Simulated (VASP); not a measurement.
# BeSnP2 (P-4m2) in VASP: G0W0 quasiparticle levels with PBE

Aim: the G0W0 quasiparticle levels of BeSnP2 with PBE.

All numbers are computed with VASP 6.6.1; they aren't measurements. Logs are shortened: lines on timing, memory, paths and dates and some standing lists are left out, and cuts for length are marked.

**1. The cell of the first run**

The structure is tetragonal, space group P-4m2 (No. 115). Conventional cell: a = 3.860 Å, b = 3.860 Å, c = 5.385 Å, α = 90.00°, β = 90.00°, γ = 90.00°. Be (site symmetry -4m2) has 4 P at 2.22 Å within 2.9 Å. Within 2.9 Å of P (site symmetry 2mm) lie 2 Be at 2.22 Å and 2 Sn at 2.50 Å. Within 3.3 Å of Sn (site symmetry -4m2) lie 4 P at 2.50 Å.

**2. G0W0 quasiparticle levels, PBE**

Contents of POSCAR:

```
BeSnP2
1.0
    3.8603581549      0.0000000000      0.0000000000
    0.0000000000      3.8603581549      0.0000000000
    0.0000000000      0.0000000000      5.3845528534
Be P Sn
1 2 1
Direct
    0.0000000000      0.0000000000      0.0000000000
    0.0000000000      0.5000000000      0.2043383488
    0.5000000000      0.0000000000      0.7956616512
    0.5000000000      0.5000000000      0.5000000000
```

Contents of INCAR.step1:

```
PREC = Accurate ; ENCUT = 500
EDIFF = 1E-8 ; ISMEAR = 0
SIGMA = 0.01 ; LREAL = False
LASPH = True ; NELM = 100
ALGO = Normal ; LWAVE = True
LCHARG = False ; GGA = PE
```

Contents of INCAR.step2:

```
PREC = Accurate ; ENCUT = 500
EDIFF = 1E-8 ; ISMEAR = 0
SIGMA = 0.01 ; LREAL = False
LASPH = True ; NELM = 1
ALGO = Exact ; LWAVE = True
LCHARG = False ; GGA = PE
NBANDS = 314 ; LOPTICS = True
ISTART = 1
```

Contents of INCAR.step3:

```
PREC = Accurate ; ENCUT = 500
EDIFF = 1E-8 ; ISMEAR = 0
SIGMA = 0.01 ; LREAL = False
LASPH = True ; ALGO = EVGW0
LWAVE = False ; LCHARG = False
GGA = PE ; NELMGW = 1
NBANDS = 314 ; ENCUTGW = 140.0
NOMEGA = 96 ; PRECFOCK = Fast
ISTART = 1 ; NBANDSGW = 21
OMEGAMAX = 20
```

Contents of KPOINTS:

```
regular mesh
0
Gamma
  4 4 2
```

Potentials or basis: VASP PAW PBE potentials, release 64 (Be_GW, P_GW, Sn_d_GW).

Run with:

```sh
cat potpaw_PBE.64/Be_GW/POTCAR potpaw_PBE.64/P_GW/POTCAR potpaw_PBE.64/Sn_d_GW/POTCAR > POTCAR
cp INCAR.step1 INCAR
mpirun -np 1 vasp_std > vasp.out
cp INCAR.step2 INCAR
mpirun -np 1 vasp_std > vasp.out
cp INCAR.step3 INCAR
mpirun -np 1 vasp_std > vasp.out
```

OUTCAR:

```text
PREC = Accurate
   ENCUT = 500
   EDIFF = 1E-8
   ISMEAR = 0
   LREAL = False
   LASPH = True
   GGA = PE
   NELMGW = 1
   ENCUTGW = 140.0
   PRECFOCK = Fast
   ISTART = 1

 ion  position               nearest neighbor table
   1  0.000  0.000  0.000-   2 2.22   3 2.22   2 2.22   3 2.22
   2  0.000  0.500  0.204-   1 2.22   1 2.22   4 2.50   4 2.50
   3  0.500  0.000  0.796-   1 2.22   1 2.22   4 2.50   4 2.50
   4  0.500  0.500  0.500-   2 2.50   3 2.50   3 2.50   2 2.50

  LATTYP: Found a simple tetragonal cell.
 ALAT       =     3.8603581549
 C/A-ratio  =     1.3948324579

  Lattice vectors:

 A1 = (   3.8603581549,   0.0000000000,   0.0000000000)
 A2 = (   0.0000000000,   3.8603581549,   0.0000000000)
 A3 = (   0.0000000000,   0.0000000000,   5.3845528534)

Analysis of symmetry for initial positions (statically):
=====================================================================
 Subroutine PRICEL returns:
 Original cell was already a primitive cell.

 Routine SETGRP: Setting up the symmetry group for a
 simple tetragonal supercell.

 Subroutine GETGRP returns: Found  8 space group operations
 (whereof  8 operations were pure point group operations)
 out of a pool of 16 trial point group operations.

The static configuration has the point symmetry D_2d.

Analysis of symmetry for dynamics (positions and initial velocities):
=====================================================================
 Subroutine PRICEL returns:
 Original cell was already a primitive cell.

 Routine SETGRP: Setting up the symmetry group for a
 simple tetragonal supercell.

 Subroutine GETGRP returns: Found  8 space group operations
 (whereof  8 operations were pure point group operations)
 out of a pool of 16 trial point group operations.

The dynamic configuration has the point symmetry D_2d.

 Subroutine INISYM returns: Found  8 space group operations
 (whereof  8 operations are pure point group operations),
 and found     1 'primitive' translations

----------------------------------------------------------------------------------------

                                     Primitive cell

  volume of cell :      80.2426

  direct lattice vectors                    reciprocal lattice vectors
     3.860358155  0.000000000  0.000000000     0.259043322  0.000000000  0.000000000
     0.000000000  3.860358155  0.000000000     0.000000000  0.259043322  0.000000000
     0.000000000  0.000000000  5.384552853     0.000000000  0.000000000  0.185716442

  length of vectors
     3.860358155  3.860358155  5.384552853     0.259043322  0.259043322  0.185716442

  position of ions in fractional coordinates (direct lattice)
     0.000000000  0.000000000  0.000000000
     0.000000000  0.500000000  0.204338349
     0.500000000  0.000000000  0.795661651
     0.500000000  0.500000000  0.500000000

  ion indices of the primitive-cell ions
   primitive index   ion index
                 1           1
                 2           2
                 3           3
                 4           4

----------------------------------------------------------------------------------------

 KPOINTS: regular mesh

Automatic generation of k-mesh.
 Grid dimensions read from file:
 generate k-points for:    4    4    2

 Generating k-lattice:

  Cartesian coordinates                     Fractional coordinates (reciprocal lattice)
     0.064760830  0.000000000  0.000000000     0.250000000  0.000000000  0.000000000
     0.000000000  0.064760830  0.000000000     0.000000000  0.250000000  0.000000000
     0.000000000  0.000000000  0.092858221     0.000000000  0.000000000  0.500000000

  Length of vectors
     0.064760830  0.064760830  0.092858221

  Shift w.r.t. Gamma in fractional coordinates (k-lattice)
     0.000000000  0.000000000  0.000000000

 Subroutine IBZKPT returns following result:
 ===========================================

 Found     12 irreducible k-points:

 Following reciprocal coordinates:
            Coordinates               Weight
  0.000000  0.000000  0.000000      1.000000
  0.250000  0.000000  0.000000      4.000000
  0.500000  0.000000  0.000000      2.000000
  0.250000  0.250000  0.000000      4.000000
  0.500000  0.250000  0.000000      4.000000
  0.500000  0.500000  0.000000      1.000000
  0.000000  0.000000  0.500000      1.000000
  0.250000  0.000000  0.500000      4.000000
  0.500000  0.000000  0.500000      2.000000
  0.250000  0.250000  0.500000      4.000000
  0.500000  0.250000  0.500000      4.000000
  0.500000  0.500000  0.500000      1.000000
   k-points           NKPTS =     12   k-points in BZ     NKDIM =     32   number of bands    NBANDS=    314
   number of dos      NEDOS =    301   number of ions     NIONS =      4
   total plane-waves  NPLWV =  31360
   dimension x,y,z NGX =    28 NGY =   28 NGZ =   40
   dimension x,y,z NGXF=    56 NGYF=   56 NGZF=   80
   ions per type =               1   2   1
   NGX,Y,Z   is equivalent  to a cutoff of  12.06, 12.06, 12.35 a.u.
   NGXF,Y,Z  is equivalent  to a cutoff of  24.12, 24.12, 24.70 a.u.
 SYSTEM =  unknown system
   PREC   = accura    normal or accurate (medium, high low for compatibility)
   ISTART =      1    job   : 0-new  1-cont  2-samecut
   ICHARG =      0    charge: 1-file 2-atom 10-const
   ISPIN  =      1    spin polarized calculation?
   LNONCOLLINEAR =      F non collinear calculations
   LSORBIT =      F    spin-orbit coupling
   LASPH  =      T    aspherical Exc in radial PAW
   ENCUT  =  500.0 eV  36.75 Ry    6.06 a.u.   7.04  7.04  9.82*2*pi/ulx,y,z
   NELM   =     60;   NELMIN=  2; NELMDL=  0     # of ELM steps
   EDIFF  = 0.1E-07   stopping-criterion for ELM
   LREAL  =      F    real-space projection
   EDIFFG = 0.1E-06   stopping-criterion for IOM
   NSW    =      0    number of steps for IOM
   IBRION =     -1    ionic relax: 0-MD 1-quasi-New 2-CG
   NFREE  =      0    steps in history (QN), initial steepest desc. (CG)
   ISIF   =      0    stress and relaxation
   ISYM   =      3    0-nonsym 1-usesym 2-fastsym
   POTIM  = 0.5000    time-step for ionic-motion
   TEBEG  =    0.0;   TEEND  =   0.0 temperature during run
   PSTRESS=    0.0 pullay stress
   NELECT =      26.0000    total number of electrons
   NUPDOWN=      -1.0000    fix difference up-down
   EMIN   =  10.00;   EMAX   =-10.00  energy-range for DOS
   EFERMI =   0.00;   METHOD = LEGACY
   ISMEAR =     0;   SIGMA  =   0.01  broadening in eV -4-tet -1-fermi 0-gaus
   EFERMI_NEDOS =   21; number of points for ismear=-14 and -15
   IALGO  =     38    algorithm
   IMIX   =      4    mixing-type and parameters
     AMIX     =   0.40;   BMIX     =  1.00
     AMIX_MAG =   1.60;   BMIX_MAG =  1.00
  volume/ion in A,a.u.               =      20.06       135.38
  Fermi-wavevector in a.u.,A,eV,Ry     =   1.124426  2.124858 17.202316  1.264335
  Thomas-Fermi vector in A             =   2.261098
   LORBIT       =      0    0 simple, 1 ext, 2 COOP (PROOUT), +10 PAW based schemes
   GGA     = PE    functional components
   LHFCALC =     T    Hartree Fock is set to
   PRECFOCK=fast      Normal, Fast or Accurate (Low or Medium for compatibility)
   ENCUT4O =  -1.0   cutoff for four orbital integrals eV
   NKREDX  =     1    reduce k-point grid by
   NKREDY  =     1    reduce k-point grid by
   NKREDZ  =     1    reduce k-point grid by
   AEXX    =    1.0000 exact exchange contribution
   HFSCREEN=    0.0000 screening length (either q_TF or 0.3 A-1)
   HFSCREENC=   0.0000 screening length for correlation (either q_TF or 0.3 A-1)
   ENCUTFOCK=  -1.0 apply spherical cutoff to Coloumb kernel
   IVDW    =     0    specifies the selected vdW correction
   LEPSILON=     F    determine dielectric tensor
   LRPA    =     F    only Hartree local field effects (RPA)
   LRPAFORCE           =     F    calculate RPA forces
   ENCUTGW             = 140.0    cutoff for response function in eV
   ENCUTGWSOFT         = 112.0    soft cutoff for Coulomb kernel in GW response function in eV
   ENCUTLF             =  -1.0    cutoff for local field effects
   NELMGW              =     1    number of iterations in solving QP/BSE equation
   NELMHF              =     1    number of iterations in the inner HF iteration
   NKREDLFX            =     1    NKREDLFY  =   1   NKREDLFZ  =   1
 non-spin polarized calculation
 Gauss-broadening in eV      SIGMA  =   0.01
  energy-cutoff  :      500.00
  volume of cell :       80.24
 maximum number of plane-waves:      2056
  NGX = 16; NGY = 16; NGZ = 24
   NGX = 15   NGY = 15   NGZ = 19
 maximum number of plane-waves:       319

 QP shifts <psi_nk| G(iteration)W_0 |psi_nk>: iteration 1
 for sc-GW calculations column KS-energies equals QP-energies in previous step
 and V_xc(KS)=  KS-energies - (<T + V_ion + V_H > + <T+V_H+V_ion>^1  + <V_x>^1)

 k-point   1 :       0.0000    0.0000    0.0000
  band No.  KS-energies  QP-energies   sigma(KS)   V_xc(KS)     V^pw_x(r,r')   Z            occupation Imag(sigma)

      1     -17.0635     -19.4210     -20.7996     -17.4455     -27.0399       0.7029       2.0000       0.2907
      2     -17.0074     -19.4010     -20.8945     -17.5076     -27.1123       0.7067       2.0000       0.2891
      3     -17.0074     -19.4010     -20.8945     -17.5076     -27.1123       0.7067       2.0000       0.2891
      4     -16.9720     -19.3262     -20.8476     -17.4833     -27.0329       0.6998       2.0000       0.2182
      5     -16.9530     -19.3351     -20.8945     -17.5169     -27.0607       0.7053       2.0000       0.2133
      6      -8.0280      -8.4705     -12.0315     -11.3404     -18.5646       0.6403       2.0000       1.0589
[... 13 lines left out ...]
     20      13.7586      13.6756      -9.0264      -8.9159      -3.3166       0.7510       0.0000      -0.3032
     21      13.8141      13.9187      -9.9657     -10.1082      -4.1692       0.7334       0.0000      -0.2932

 k-point   2 :       0.2500    0.0000    0.0000
  band No.  KS-energies  QP-energies   sigma(KS)   V_xc(KS)     V^pw_x(r,r')   Z            occupation Imag(sigma)

      1     -17.0464     -19.4102     -20.8199     -17.4627     -27.0564       0.7041       2.0000       0.2907
      2     -17.0195     -19.4120     -20.8697     -17.4917     -27.0961       0.7082       2.0000       0.2956
      3     -17.0066     -19.4088     -20.8971     -17.5087     -27.1133       0.7090       2.0000       0.2914
      4     -16.9645     -19.3262     -20.8585     -17.4927     -27.0423       0.7017       2.0000       0.2216
      5     -16.9591     -19.3381     -20.8842     -17.5093     -27.0546       0.7049       2.0000       0.2161
      6      -7.5509      -8.0008     -12.1270     -11.4385     -18.4644       0.6535       2.0000       0.9985
[... 13 lines left out ...]
     20      12.0907      12.2167      -9.8145      -9.9851      -4.3132       0.7389       0.0000      -0.2185
     21      12.7497      12.8968     -10.1349     -10.3339      -4.5453       0.7396       0.0000      -0.2439
[... 208 lines left out ...]
      5     -16.9508     -19.3300     -20.8773     -17.5104     -27.0587       0.7066       2.0000       0.2288
      6      -5.9294      -6.3662     -12.6689     -12.0182     -18.3446       0.6714       2.0000       0.7706
[... 13 lines left out ...]
     20      12.3715      12.4859     -10.4254     -10.5820      -4.5258       0.7304       0.0000      -0.2890
     21      12.6114      12.7481     -10.0876     -10.2762      -4.3125       0.7248       0.0000      -0.2405

 k-point  12 :       0.5000    0.5000    0.5000
  band No.  KS-energies  QP-energies   sigma(KS)   V_xc(KS)     V^pw_x(r,r')   Z            occupation Imag(sigma)

      1     -17.0358     -19.4022     -20.8317     -17.4737     -27.0854       0.7047       2.0000       0.3063
      2     -17.0358     -19.4022     -20.8317     -17.4737     -27.0854       0.7047       2.0000       0.3063
      3     -16.9797     -19.3339     -20.8454     -17.4816     -27.0294       0.6999       2.0000       0.2210
      4     -16.9755     -19.3824     -20.9265     -17.5385     -27.1079       0.7104       2.0000       0.2709
      5     -16.9472     -19.3325     -20.8802     -17.5119     -27.0594       0.7081       2.0000       0.2310
      6      -5.1698      -5.5708     -12.8459     -12.2497     -18.4307       0.6727       2.0000       0.7195
[... 13 lines left out ...]
     20      10.5840      10.5859      -9.0414      -9.0440      -4.2271       0.7497       0.0000      -0.1051
     21      11.4128      11.5845     -10.2312     -10.4671      -4.7773       0.7280       0.0000      -0.1697
```

It took 25 min on 1 thread of Intel Xeon Platinum 8175M at 2.50GHz (Skylake/Cascade Lake), shared host; peak memory 1.5 GiB.

Results:

```yaml
Quasiparticle_gap: 1.11 eV
Least_direct_quasiparticle_gap: 1.92 eV
Band_gap_of_the_starting_levels_on_the_mesh: 0.53 eV
Least_direct_gap_of_the_starting_levels_on_the_mesh: 1.26 eV
```

Caveat: the k points lie up to 0.58 Å⁻¹ apart; bands, screening cutoff and mesh are small and nothing is extrapolated, so the quasiparticle values aren't converged; spin-orbit coupling is left out, which moves the levels of the heavy elements.
